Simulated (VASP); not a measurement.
# Si37PO30 (an interface model) in VASP: single point with PBE

Aim: the single point of Si37PO30 (an interface model) with PBE.

Program: VASP 6.6.1. These are calculated values, not measurements. Logs are shortened: lines on timing, memory, paths and dates and some standing lists are left out, and cuts for length are marked.

**1. Starting point**

The cell holds a interface, 68 atoms: a = 7.680 Å, b = 7.680 Å, c = 19.869 Å, α = 101.81°, β = 89.90°, γ = 90.00°.

The cell was built by a generator and needn't be a form met in nature.

**2. Single point, PBE**

INCAR reads:

```
  ALGO = Normal
  EDIFF = 1E-6
  ENCUT = 400
  GGA = PE
  ISIF = 2
  ISMEAR = 0
  LASPH = T
  LCHARG = F
  LREAL = F
  LWAVE = F
  NBANDS = 206
  NELECT = 332
  NELM = 80
  PREC = Accurate
  SIGMA = 0.02
```

KPOINTS reads:

```
k-points
0
Gamma
  2 2 1
```

POSCAR reads:

```
Si37PO30
1.0
    7.6799969400      0.0000352300      0.0068515500
    0.0000352300      7.6795939000     -0.0789777700
    0.0173134200     -3.8655216700     19.4891854700
P Si O
1 37 30
Direct
    0.4924134600      0.1528522900      0.8010983400
    0.3279103400      0.2377303700      0.0250998800
    0.1709329600      0.7659116300      0.0197232600
    0.7291293000      0.2427706800      0.0057920900
    0.7856863000      0.7178535700      0.0081065800
    0.2509378100      0.5132896600      0.9386390900
    0.2465874400      0.0236059800      0.9273508900
    0.7487396100      0.4489364500      0.9321915400
    0.7650480600      0.9534853100      0.9405056400
    0.4984759300      0.4477038600      0.8653605300
    0.5071008600      0.9281282700      0.8694787800
    0.0017974500      0.4352757100      0.8652516800
    0.9954331200      0.9628122600      0.8583371900
    0.5029286600      0.6523039100      0.7915390500
    0.0050920500      0.6621046600      0.7992778300
    0.9892001300      0.1624827800      0.7852228900
    0.7604855800      0.6277524900      0.7251655300
    0.7288522800      0.1167650800      0.7226381300
    0.2454119600      0.6086149200      0.7247152700
    0.2545963700      0.1212912900      0.7240824600
    0.7465224200      0.8297287800      0.6480352900
    0.7462061500      0.3389420000      0.6591803800
    0.2479007600      0.8311261300      0.6604795200
    0.2520428100      0.3252213800      0.6474985800
    0.0125601000      0.8399046100      0.5864904600
    0.9850316200      0.2504935000      0.5864928300
    0.4824693800      0.7509492700      0.5856434300
    0.5138718300      0.3425979000      0.5840237600
    0.0188501800      0.2915567000      0.1225097000
    0.4868627000      0.7996969600      0.1216325200
    0.2476097000      0.5956491500      0.2108289500
    0.7481342100      0.0934448800      0.2077964900
    0.4991337900      0.3903045700      0.2971805800
    0.9979728400      0.8937148400      0.2975111900
    0.7485980600      0.6881079700      0.3853394100
    0.2482435300      0.1892618800      0.3854156600
    0.9993615200      0.4858237500      0.4733142700
    0.4979832900      0.9866406900      0.4729106700
    0.2759761700      0.4331614000      0.0109652900
    0.1282349700      0.9232121200      0.9795560200
    0.0843556000      0.4819673500      0.1692678500
    0.9085816600      0.1639267400      0.1646199200
    0.5880144000      0.9754037200      0.1654290200
    0.4103321900      0.6630906200      0.1680304300
    0.3426235500      0.4646694600      0.2548980900
    0.1541342100      0.7752197800      0.2543496700
    0.8448575400      0.9651497500      0.2526513100
    0.6510236800      0.2706393900      0.2515511100
    0.5965621600      0.5670839100      0.3411227100
    0.4046592900      0.2589216400      0.3416247800
    0.0925126200      0.0722371700      0.3417713100
    0.9021812800      0.7627191300      0.3417125900
    0.8412058900      0.5500745800      0.4283865600
    0.6543419100      0.8714785900      0.4279141600
    0.3385347800      0.0497878000      0.4283642400
    0.1577529800      0.3748262100      0.4280076600
    0.2035168300      0.2035857500      0.0891076300
    0.8830767900      0.3204993900      0.0622113200
    0.6317370500      0.7082239900      0.0653264900
    0.3147122200      0.8438503600      0.0793489100
    0.5365273900      0.2407143200      0.0457807200
    0.9760977400      0.7283683500      0.0498773600
    0.0631764200      0.6732325100      0.5221250300
    0.9357747800      0.3495961000      0.5221137900
    0.9998354000      0.0302031300      0.5580078900
    0.5657627600      0.1748044100      0.5201849300
    0.4320439400      0.8547804400      0.5229086700
    0.4955657800      0.5314481400      0.5549410500
```

Potentials or basis: VASP PAW PBE potentials, release 64 (P, Si, O).

On the command line:

```
cat potpaw_PBE.64/P/POTCAR potpaw_PBE.64/Si/POTCAR potpaw_PBE.64/O/POTCAR > POTCAR
mpirun -np 1 vasp_std > vasp.out
```

OUTCAR:

```text
EDIFF = 1E-6
   ENCUT = 400
   GGA = PE
   ISIF = 2
   ISMEAR = 0
   LASPH = T
   LREAL = F
   NELECT = 332
   NELM = 80
   PREC = Accurate

 ion  position               nearest neighbor table
   1  0.492  0.153  0.801-  10 2.36  20 2.37  18 2.37  11 2.41
   2  0.328  0.238  0.025-  39 1.63  57 1.65  61 1.65   7 2.36  29 3.03   6 3.04   4 3.11
   3  0.171  0.766  0.020-  40 1.61  60 1.64  62 1.66   6 2.34   5 2.99   7 3.02  30 3.14
   4  0.729  0.243  0.006-  58 1.66  61 1.68   9 2.35   8 2.37   2 3.11
   5  0.786  0.718  0.008-  59 1.65  62 1.68   8 2.31   9 2.47   3 2.99
   6  0.251  0.513  0.939-  39 1.69   3 2.34  10 2.38  12 2.41   2 3.04
   7  0.247  0.024  0.927-  40 1.68  11 2.35   2 2.36  13 2.36   3 3.02
   8  0.749  0.449  0.932-   5 2.31  10 2.34  12 2.34   4 2.37
   9  0.765  0.953  0.941-   4 2.35  13 2.42  11 2.42   5 2.47
  10  0.498  0.448  0.865-   8 2.34  14 2.36   1 2.36   6 2.38
  11  0.507  0.928  0.869-   7 2.35  14 2.35   1 2.41   9 2.42
  12  0.002  0.435  0.865-   8 2.34  16 2.36  15 2.38   6 2.41
  13  0.995  0.963  0.858-  16 2.32   7 2.36  15 2.37   9 2.42
[... 11 lines left out ...]
  25  0.013  0.840  0.586-  63 1.66  65 1.67  23 2.34  21 2.39
  26  0.985  0.250  0.586-  64 1.66  65 1.67  22 2.35  24 2.39
  27  0.482  0.751  0.586-  67 1.66  68 1.67  23 2.33  21 2.39  28 3.14
  28  0.514  0.343  0.584-  66 1.66  68 1.67  22 2.33  24 2.39  27 3.14  38 3.15
  29  0.019  0.292  0.123-  58 1.64  41 1.64  42 1.65  57 1.65   2 3.03
  30  0.487  0.800  0.122-  59 1.63  60 1.64  44 1.64  43 1.64   3 3.14
  31  0.248  0.596  0.211-  45 1.64  46 1.64  41 1.65  44 1.65
  32  0.748  0.093  0.208-  48 1.64  47 1.64  42 1.65  43 1.65
  33  0.499  0.390  0.297-  45 1.64  49 1.64  48 1.64  50 1.64
  34  0.998  0.894  0.298-  46 1.64  47 1.64  52 1.64  51 1.64
  35  0.749  0.688  0.385-  49 1.63  52 1.63  54 1.65  53 1.65
  36  0.248  0.189  0.385-  50 1.63  51 1.64  55 1.65  56 1.65
  37  0.999  0.486  0.473-  63 1.64  64 1.64  56 1.64  53 1.64
  38  0.498  0.987  0.473-  67 1.64  66 1.64  54 1.64  55 1.64  28 3.15
  39  0.276  0.433  0.011-   2 1.63   6 1.69
  40  0.128  0.923  0.980-   3 1.61   7 1.68
  41  0.084  0.482  0.169-  29 1.64  31 1.65
  42  0.909  0.164  0.165-  29 1.65  32 1.65
  43  0.588  0.975  0.165-  30 1.64  32 1.65
  44  0.410  0.663  0.168-  30 1.64  31 1.65
[... 22 lines left out ...]
  67  0.432  0.855  0.523-  38 1.64  27 1.66
  68  0.496  0.531  0.555-  28 1.67  27 1.67

  LATTYP: Found a triclinic cell.
 ALAT       =    10.8611601543
 B/A-ratio  =     0.7071067812
 C/A-ratio  =     2.5016667510
 COS(alpha) =     0.0012764544
 COS(beta)  =     0.4946948501
 COS(gamma) =     0.7071067811

  Lattice vectors:

 A1 = (  -7.6800321700,  -7.6796291300,   0.0721262200)
 A2 = (  -7.6799969400,  -0.0000352300,  -0.0068515500)
 A3 = (  -0.0174191100, -19.1732600300, -19.2522521600)

Analysis of symmetry for initial positions (statically):
=====================================================================
 Subroutine PRICEL returns:
 Original cell was already a primitive cell.

 Routine SETGRP: Setting up the symmetry group for a
 triclinic supercell.

 Subroutine GETGRP returns: Found  1 space group operations
 (whereof  1 operations were pure point group operations)
 out of a pool of  2 trial point group operations.

The static configuration has the point symmetry C_1 .

Analysis of symmetry for dynamics (positions and initial velocities):
=====================================================================
 Subroutine PRICEL returns:
 Original cell was already a primitive cell.

 Routine SETGRP: Setting up the symmetry group for a
 triclinic supercell.

 Subroutine GETGRP returns: Found  1 space group operations
 (whereof  1 operations were pure point group operations)
 out of a pool of  2 trial point group operations.

The dynamic configuration has the point symmetry C_1 .

 Subroutine INISYM returns: Found  1 space group operations
 (whereof  1 operations are pure point group operations),
 and found     1 'primitive' translations

----------------------------------------------------------------------------------------
[... 167 lines left out ...]
    -0.000045872  0.000528762  0.051415424     0.000000000 -0.000000000  1.000000000

  Length of vectors
     0.065104270  0.066511578  0.051418163

  Shift w.r.t. Gamma in fractional coordinates (k-lattice)
     0.000000000  0.000000000  0.000000000

 Subroutine IBZKPT returns following result:
 ===========================================

 Found      4 irreducible k-points:

 Following reciprocal coordinates:
            Coordinates               Weight
  0.000000  0.000000  0.000000      1.000000
  0.500000  0.000000 -0.000000      1.000000
 -0.000000  0.500000  0.000000      1.000000
  0.500000  0.500000  0.000000      1.000000
   k-points           NKPTS =      4   k-points in BZ     NKDIM =      4   number of bands    NBANDS=    206
   number of dos      NEDOS =    301   number of ions     NIONS =     68
   total plane-waves  NPLWV = 350000
   dimension x,y,z NGX =    50 NGY =   50 NGZ =  140
   dimension x,y,z NGXF=   100 NGYF=  100 NGZF=  280
   ions per type =               1  37  30
   NGX,Y,Z   is equivalent  to a cutoff of  10.82, 10.82, 11.71 a.u.
   NGXF,Y,Z  is equivalent  to a cutoff of  21.65, 21.65, 23.43 a.u.
 SYSTEM =  unknown system
   PREC   = accura    normal or accurate (medium, high low for compatibility)
   ISTART =      0    job   : 0-new  1-cont  2-samecut
   ICHARG =      2    charge: 1-file 2-atom 10-const
   ISPIN  =      1    spin polarized calculation?
   LNONCOLLINEAR =      F non collinear calculations
   LSORBIT =      F    spin-orbit coupling
   LASPH  =      T    aspherical Exc in radial PAW
   ENCUT  =  400.0 eV  29.40 Ry    5.42 a.u.  12.52 12.52 32.40*2*pi/ulx,y,z
   NELM   =     80;   NELMIN=  2; NELMDL= -5     # of ELM steps
   EDIFF  = 0.1E-05   stopping-criterion for ELM
   LREAL  =      F    real-space projection
   EDIFFG = 0.1E-04   stopping-criterion for IOM
   NSW    =      0    number of steps for IOM
   IBRION =     -1    ionic relax: 0-MD 1-quasi-New 2-CG
   NFREE  =      0    steps in history (QN), initial steepest desc. (CG)
   ISIF   =      2    stress and relaxation
   ISYM   =      2    0-nonsym 1-usesym 2-fastsym
   POTIM  = 0.5000    time-step for ionic-motion
   TEBEG  =    0.0;   TEEND  =   0.0 temperature during run
   PSTRESS=    0.0 pullay stress
   NELECT =     332.0000    total number of electrons
   NUPDOWN=      -1.0000    fix difference up-down
   EMIN   =  10.00;   EMAX   =-10.00  energy-range for DOS
   EFERMI =   0.00;   METHOD = LEGACY
   ISMEAR =     0;   SIGMA  =   0.02  broadening in eV -4-tet -1-fermi 0-gaus
   EFERMI_NEDOS =   21; number of points for ismear=-14 and -15
   IALGO  =     38    algorithm
   IMIX   =      4    mixing-type and parameters
     AMIX     =   0.40;   BMIX     =  1.00
     AMIX_MAG =   1.60;   BMIX_MAG =  1.00
  volume/ion in A,a.u.               =      16.87       113.84
  Fermi-wavevector in a.u.,A,eV,Ry     =   1.082893  2.046371 15.954972  1.172657
  Thomas-Fermi vector in A             =   2.218946
   LORBIT       =      0    0 simple, 1 ext, 2 COOP (PROOUT), +10 PAW based schemes
   GGA     = PE    functional components
   LHFCALC =     F    Hartree Fock is set to
   AEXX    =    0.0000 exact exchange contribution
   IVDW    =     0    specifies the selected vdW correction
   LEPSILON=     F    determine dielectric tensor
   LRPA    =     F    only Hartree local field effects (RPA)
 non-spin polarized calculation
 Gauss-broadening in eV      SIGMA  =   0.02
  energy-cutoff  :      400.00
  volume of cell :     1147.11
 maximum number of plane-waves:     20859
   NGX = 25   NGY = 25   NGZ = 65

 number of electron     331.9999980 magnetization

 Free energy of the ion-electron system (eV)
  ---------------------------------------------------
  ext. energy  EPLUGINS =         0.00000000
  ---------------------------------------------------
  free energy    TOTEN  =      -475.23706605 eV

  energy without entropy =     -475.23706605  energy(sigma->0) =     -475.23706605

 E-fermi :   3.4037     XC(G=0):  -8.6526

 val. band max:        3.2551299963   @ k =   0.0000   0.0000   0.0000
 cond. band min:       3.8675235981   @ k =   0.0000   0.0000   0.0000
 fundamental gap:      0.6123936018
 Fermi energy:         3.4037068431

 k-point     1 :       0.0000    0.0000    0.0000
  band No.  band energies     occupation
      1     -17.6416      2.00000
      2     -17.5244      2.00000
      3     -17.3423      2.00000
      4     -17.3084      2.00000
      5     -17.1838      2.00000
      6     -16.9777      2.00000
[... 713 lines left out ...]
    177       6.2908      0.00000
    178       6.4944      0.00000
 [bands above 178 left out]

------------------------ aborting loop because EDIFF is reached ----------------------------------------

  FORCE on cell =-STRESS in cart. coord.  units (eV):
  Direction    XX          YY          ZZ          XY          YZ          ZX
  --------------------------------------------------------------------------------------
  -------------------------------------------------------------------------------------
  Total      -46.5625871    -38.2016998    -30.0234063     -0.1786189     -0.1892606     -0.3833764
  in kB      -65.0342004    -53.3565069    -41.9338431     -0.2494779     -0.2643412     -0.5354638
  external PRESSURE =     -53.4415168 kB  Pullay stress =       0.0000000 kB

 VOLUME and BASIS-vectors are now :
 -----------------------------------------------------------------------------
  energy-cutoff  :      400.00
  volume of cell :     1147.11
      direct lattice vectors                 reciprocal lattice vectors
     7.679996940  0.000035230  0.006851550     0.130208489 -0.000001791 -0.000116027
     0.000035230  7.679593900 -0.078977770    -0.000023687  0.130481371  0.025879941
     0.017313420 -3.865521670 19.489185470    -0.000045872  0.000528762  0.051415424

 POSITION                                       TOTAL-FORCE (eV/Angst)
 -----------------------------------------------------------------------------------
      3.79561     -1.92280     15.60406         0.034073      0.110108     -0.186017
      2.51879      1.72866      0.47265        -0.040669     -0.103365      0.651336
      1.31313      5.80566      0.32507         0.216109      0.089554      0.694003
      5.59982      1.84202      0.09871         0.063573      0.060215      0.519939
      6.03423      5.48152      0.10668        -0.266571     -0.103255      0.511507
      1.94347      0.31354     18.25449        -0.112407     -0.295378      0.127433
[... 60 lines left out ...]
      3.32718      4.54307     10.12652        -0.001664     -0.257571      0.504003
      3.81557      1.93619     10.77677         0.003440     -0.006608      0.269731
 -----------------------------------------------------------------------------------
    total drift:                               -0.003195      0.002667     -0.002577

  FREE ENERGIE OF THE ION-ELECTRON SYSTEM (eV)
  ---------------------------------------------------
  free  energy   TOTEN  =      -475.2370660459 eV

  energy  without entropy=     -475.2370660459  energy(sigma->0) =     -475.23706605
```

Run time: 24 min. Hardware: 1 thread of Intel Xeon Platinum 8488C (Sapphire Rapids), shared host; peak memory 0.95 GiB.

Results:

* Free energy: -475.2371 eV
* Largest force: 0.908 eV/Å
* Band gap on the k mesh: 0.61 eV, direct

Forces in eV/Å, atoms in the order of the input:
```
P    0.034  0.110 -0.186
Si  -0.041 -0.103  0.651
Si   0.216  0.090  0.694
Si   0.064  0.060  0.520
Si  -0.267 -0.103  0.512
Si  -0.112 -0.295  0.127
Si  -0.355  0.198  0.147
Si   0.118 -0.220 -0.054
Si   0.141  0.198 -0.056
Si   0.080 -0.100  0.082
Si   0.080 -0.053  0.015
Si  -0.019  0.055 -0.055
Si  -0.002 -0.090 -0.009
Si  -0.016  0.009 -0.404
Si   0.021  0.000  0.006
Si   0.001  0.026  0.442
Si   0.078  0.001  0.048
Si  -0.067  0.053 -0.146
Si  -0.077 -0.011  0.043
Si   0.117 -0.096 -0.161
Si  -0.197 -0.129  0.082
Si  -0.219  0.112  0.107
Si   0.199 -0.097  0.098
Si   0.178  0.142  0.081
Si   0.101  0.113 -0.493
Si  -0.066 -0.137 -0.506
Si  -0.071  0.119 -0.491
Si   0.071 -0.122 -0.512
Si  -0.050 -0.007  0.754
Si   0.026  0.011  0.845
Si   0.000  0.001  0.399
Si   0.007  0.026  0.398
Si   0.006  0.002 -0.017
Si  -0.001  0.004 -0.011
Si  -0.025  0.023 -0.426
Si   0.022 -0.039 -0.429
Si  -0.004  0.007 -0.908
Si  -0.002 -0.016 -0.783
O   -0.051  0.276 -0.360
O    0.110  0.100 -0.344
O   -0.073 -0.128 -0.280
O    0.113  0.118 -0.291
O   -0.120 -0.150 -0.308
O    0.095  0.137 -0.300
O   -0.031  0.048 -0.093
O    0.031 -0.048 -0.095
O   -0.029  0.046 -0.096
O    0.029 -0.055 -0.093
O    0.062  0.035  0.110
O   -0.062 -0.033  0.109
O    0.053  0.044  0.109
O   -0.054 -0.041  0.110
O    0.174 -0.124  0.340
O   -0.131  0.097  0.295
O    0.129 -0.090  0.294
O   -0.175  0.125  0.340
O    0.220 -0.026 -0.448
O   -0.284  0.002 -0.542
O    0.328 -0.006 -0.567
O   -0.277 -0.037 -0.505
O    0.050 -0.023 -0.281
O   -0.071 -0.029 -0.358
O   -0.014  0.323  0.655
O    0.005 -0.322  0.670
O    0.000  0.012  0.245
O    0.003  0.273  0.507
O   -0.002 -0.258  0.504
O    0.003 -0.007  0.270
```

Levels at points of the mesh, in eV from the valence-band top:
```csv
k point,band 164,band 165,band 166,band 167,band 168,band 169
"(0.00, 0.00, 0.00)",-0.48,-0.13,0.00,0.61,0.89,1.24
"(0.50, 0.00, 0.00)",-0.79,-0.52,-0.11,1.00,1.23,1.55
"(0.00, 0.50, 0.00)",-0.81,-0.31,-0.08,0.98,1.46,1.56
"(0.50, 0.50, 0.00)",-1.01,-0.97,-0.82,1.49,1.54,1.97
```

Caveat: the cell is charged against a uniform background, so pressure and absolute levels hang on convention; the cutoff is under 1.25 times the usual one of these potentials, so pressure, stress and relaxed cells hold a basis-set (Pulay) error. PBE gaps usually lie below the measured ones, often by a third to a half.
